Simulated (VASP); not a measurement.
Set up this calculation in VASP 6.6.1, as the native input.

```
Task                   : single point
Functional             : PBE
Potentials or basis    : VASP PAW PBE potentials, release 64 (In_d, Nb_sv, Se)
Cutoff                 : 520 eV
k mesh                 : 2 × 2 × 3
Occupations            : gaussian, width 0.1 eV
Spin                   : no spin polarisation
Dipole correction      : no
Further INCAR settings : ALGO = Fast; EDIFF = 1e-06; NBANDS = 54
```

The structure of Nb2InSe8 (a cell with a defect) lies in POSCAR:

```
Nb2InSe8
1.0
    6.5830420000     -0.1113960000      0.1393770000
   -0.1249720000      7.3486340000     -0.0198090000
    0.0089550000     -0.0145300000      6.0382950000
In Nb Se
1 2 8
Direct
    0.2586457275      0.3238639832      0.5138182477
    0.2548639966      0.8018648885      0.9966795200
    0.7538504339      0.1610542308      0.9898605337
    0.8673594493      0.3982677336      0.2555702111
    0.6062488632      0.3927714219      0.7445786039
    0.0817290156      0.5966762367      0.7353747067
    0.4157555450      0.5984511728      0.2655974838
    0.4373681637      0.0947134136      0.2271952787
    0.0723300941      0.0859307885      0.7633606923
    0.5584078930      0.8898938552      0.7540147824
    0.9278689171      0.8970971022      0.2259036716
```

The cell was built by a generator and needn't be a form met in nature.

The input as run:

INCAR

```
SYSTEM = Nb2InSe8
PREC = Accurate
ENCUT = 520
EDIFF = 1E-6
ISMEAR = 0
SIGMA = 0.1
LREAL = .False.
LASPH = .True.
NELM = 100
ALGO = Fast
ISIF = 2
LWAVE = .False.
LCHARG = .False.
GGA = PE
NBANDS = 54
```

KPOINTS

```
Automatic mesh
0
Gamma
  2 2 3
  0 0 0
```

Potentials or basis: VASP PAW PBE potentials, release 64 (In_d, Nb_sv, Se).

Launch:

```bash
$ cat potpaw_PBE.64/In_d/POTCAR potpaw_PBE.64/Nb_sv/POTCAR potpaw_PBE.64/Se/POTCAR > POTCAR
$ mpirun -np 1 vasp_std > vasp.out
```

It gave:

* Pressure: -0.4 GPa
* Largest force: 1.054 eV/Å
* Band gap on the k mesh: none (metal or under the smearing width)

Caveat: the k mesh is coarse (spacing up to 0.48 Å⁻¹), so the values aren't converged.

Run time: 6.4 min on 1 thread of Intel(R) Xeon(R) 6975P-C (Granite Rapids) (shared host), peak memory 0.39 GiB.
